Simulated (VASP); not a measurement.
Computed with PBEsol GGA, VASP's PBE PAW potentials (set 64) (plane waves; VASP).

VASP ran on this input.

File POSCAR:
```
Ge
1
    4.1121131105     0.0000000000     0.0000000000
    0.0000000000     4.0314834417     0.0000000000
    0.0000000000     0.0000000000     5.5918207321
Ge
4
Direct
  0.0000000000   0.0000000000   0.0017244825
  0.5000000000   0.0000000000   0.2482755175
  0.5000000000   0.5000000000   0.5017244825
  0.0000000000   0.5000000000   0.7482755175
```

INCAR:
```
SYSTEM = Ge
PREC = Accurate; ENCUT = 400; LREAL = .FALSE.
LASPH = .TRUE.
EDIFF = 1E-6; NELM = 100; ALGO = Normal
LMAXMIX = 4
ISMEAR = 0; SIGMA = 0.05
GGA = PS
ISIF = 2
LWAVE = .TRUE.; LCHARG = .FALSE.; LORBIT = 11
```

File KPOINTS:
```
Automatic mesh
0
Gamma
6 6 4
0 0 0
```

KPOINTS_OPT:
```
k-points along high-symmetry lines
15
Line-mode
Reciprocal
  0.000000   0.000000   0.000000 ! GAMMA
  0.500000   0.500000   0.000000 ! S

  0.000000   0.000000   0.000000 ! GAMMA
  0.000000   0.000000   0.500000 ! Z

  0.000000   0.000000   0.000000 ! GAMMA
  0.500000   0.000000   0.000000 ! X

  0.000000   0.000000   0.000000 ! GAMMA
  0.000000   0.500000   0.000000 ! Y

  0.000000   0.000000   0.000000 ! GAMMA
  0.500000   0.000000   0.500000 ! U

  0.000000   0.000000   0.000000 ! GAMMA
  0.000000   0.500000   0.500000 ! T

  0.500000   0.500000   0.000000 ! S
  0.500000   0.500000   0.500000 ! R

  0.000000   0.000000   0.500000 ! Z
  0.500000   0.500000   0.500000 ! R
```

POTCAR, in this order: Ge_d (PBE.64 set). Program: vasp_std.

The resulting files:

OUTCAR:
```
 ion  position               nearest neighbor table
   1  0.000  0.000  0.002-   4 2.46   4 2.46   2 2.48   2 2.48
   2  0.500  0.000  0.248-   3 2.46   3 2.46   1 2.48   1 2.48
   3  0.500  0.500  0.502-   2 2.46   2 2.46   4 2.48   4 2.48
   4  0.000  0.500  0.748-   1 2.46   1 2.46   3 2.48   3 2.48
  LATTYP: Found a simple orthorhombic cell.
 ALAT       =     4.0314834417
 B/A-ratio  =     1.0200000000
 C/A-ratio  =     1.3870380005
 Subroutine PRICEL returns following result:
  LATTYP: Found a body centered orthorhombic cell.
 ALAT       =     4.0314834417
 B/A-ratio  =     1.0200000000
 C/A-ratio  =     1.3870380005
 Subroutine GETGRP returns: Found  8 space group operations
The static configuration has the point symmetry C_2v.
 The point group associated with its full space group is D_2h.
The dynamic configuration has the point symmetry C_2v.
 Subroutine INISYM returns: Found  8 space group operations
 Subroutine IBZKPT returns following result:
 Found     48 irreducible k-points:

 Following reciprocal coordinates:
            Coordinates               Weight
  0.000000  0.000000  0.000000      1.000000
...
```

OSZICAR:
```
       N       E                     dE             d eps       ncg     rms          rms(c)
DAV:   1     0.450450371280E+03    0.45045E+03   -0.25496E+04  3520   0.406E+03
DAV:   2     0.569787658030E+02   -0.39347E+03   -0.38782E+03  3168   0.758E+02
DAV:   3    -0.164989928504E+02   -0.73478E+02   -0.72860E+02  3606   0.204E+02
DAV:   4    -0.199119533237E+02   -0.34130E+01   -0.34083E+01  3518   0.536E+01
DAV:   5    -0.199827923568E+02   -0.70839E-01   -0.70797E-01  3829   0.839E+00    0.448E+00
DAV:   6    -0.197961323369E+02    0.18666E+00   -0.95180E-02  3934   0.301E+00    0.256E+00
DAV:   7    -0.196997435687E+02    0.96389E-01   -0.14373E-01  3387   0.294E+00    0.201E-01
DAV:   8    -0.197020370590E+02   -0.22935E-02   -0.17357E-02  3710   0.152E+00    0.934E-02
DAV:   9    -0.197023821469E+02   -0.34509E-03   -0.42637E-04  3906   0.133E-01    0.333E-02
DAV:  10    -0.197024318689E+02   -0.49722E-04   -0.82211E-05  3882   0.101E-01    0.799E-03
DAV:  11    -0.197024354590E+02   -0.35901E-05   -0.75163E-06  3068   0.203E-02    0.180E-03
DAV:  12    -0.197024357990E+02   -0.33999E-06   -0.82423E-07  2352   0.915E-03
   1 F= -.19702436E+02 E0= -.19702223E+02  d E =-.426559E-03
       N       E                     dE             ncg
       N       E                     dE             ncg
       N       E                     dE             ncg
```

### OUTCAR
```
------------------------ aborting loop because EDIFF is reached ----------------------------------------
  FORCE on cell =-STRESS in cart. coord.  units (eV):
  Direction    XX          YY          ZZ          XY          YZ          ZX
  --------------------------------------------------------------------------------------
  Total       -1.4808390     -0.4360517     -0.1512816      0.0000000      0.0000000      0.0000000
  in kB      -25.5938276     -7.5364252     -2.6146496      0.0000000      0.0000000      0.0000000
  external PRESSURE =     -11.9149675 kB  Pullay stress =       0.0000000 kB
  volume of cell :       92.70
      direct lattice vectors                 reciprocal lattice vectors
     4.112113111  0.000000000  0.000000000     0.243183972  0.000000000  0.000000000
     0.000000000  4.031483442  0.000000000     0.000000000  0.248047652  0.000000000
     0.000000000  0.000000000  5.591820732     0.000000000  0.000000000  0.178832629
 POSITION                                       TOTAL-FORCE (eV/Angst)
 -----------------------------------------------------------------------------------
      0.00000      0.00000      0.00964         0.000000      0.000000     -0.002390
      2.05606      0.00000      1.38831         0.000000      0.000000      0.002390
      2.05606      2.01574      2.80555        -0.000000     -0.000000     -0.002390
      0.00000      2.01574      4.18422         0.000000      0.000000      0.002390
 -----------------------------------------------------------------------------------
    total drift:                                0.000000      0.000000     -0.000000
  FREE ENERGIE OF THE ION-ELECTRON SYSTEM (eV)
  ---------------------------------------------------
  free  energy   TOTEN  =       -19.7024357990 eV

  energy  without entropy=      -19.7020092398  energy(sigma->0) =      -19.70222252

 total charge

# of ion       s       p       d       tot
------------------------------------------
    1        1.133   1.232  10.020  12.385
    2        1.133   1.232  10.020  12.385
    3        1.133   1.232  10.020  12.385
    4        1.133   1.232  10.020  12.385
--------------------------------------------------
tot          4.533   4.928  40.079  49.541
```
(Selected blocks of OUTCAR.)

### OUTCAR
```
 val. band max:        4.5608054993   @ k =   0.0000   0.5000   0.5000

 cond. band min:       4.6575272056   @ k =   0.0000   0.0000   0.0000


 Fermi energy:         4.5616331720

 k-point     1 :       0.0000    0.0000    0.0000
  band No.  band energies     occupation
      1     -20.1179      2.00000
      2     -20.1089      2.00000
      3     -20.0911      2.00000
      4     -20.0884      2.00000
      5     -20.0772      2.00000
      6     -20.0519      2.00000
      7     -20.0503      2.00000
      8     -20.0321      2.00000
      9     -20.0278      2.00000
     10     -19.9393      2.00000
     11     -19.9390      2.00000
     12     -19.9011      2.00000
     13     -19.8908      2.00000
     14     -19.8651      2.00000
     15     -19.8493      2.00000
     16     -19.8465      2.00000
     17     -19.8423      2.00000
     18     -19.8342      2.00000
     19     -19.8125      2.00000
     20     -19.8027      2.00000
     21      -7.9814      2.00000
     22      -4.1260      2.00000
     23      -4.0453      2.00000
     24       1.3843      2.00000
     25       1.6185      2.00000
     26       4.3982      2.00000
     27       4.4769      1.98351
     28       4.6575      0.00668
     29       4.7760      0.00000
     30       5.0252      0.00000
     31       5.3437      0.00000
     32       7.0827      0.00000
     33       7.1361      0.00000

 k-point     2 :       0.1667    0.0000    0.0000
  band No.  band energies     occupation
      1     -20.1232      2.00000
      2     -20.1184      2.00000
      3     -20.1003      2.00000
      4     -20.0945      2.00000
      5     -20.0802      2.00000
      6     -20.0405      2.00000
      7     -20.0360      2.00000
      8     -20.0308      2.00000
      9     -19.9966      2.00000
     10     -19.9447      2.00000
     11     -19.9357      2.00000
     12     -19.9303      2.00000
     13     -19.8915      2.00000
     14     -19.8757      2.00000
     15     -19.8660      2.00000
...
```

The compound is Ge in the diamond structure. This cell is a (001) film held at an in-plane strain of +2 % along x and 0 % along y. With PBEsol it comes out gapless, although real germanium is a semiconductor: the 56 electrons would fill 28 bands, but band 28 is almost empty at Γ, so the bands overlap. The lines "val. band max" and "cond. band min" give only the sampled levels on either side of the Fermi energy, not the edges of a gap.
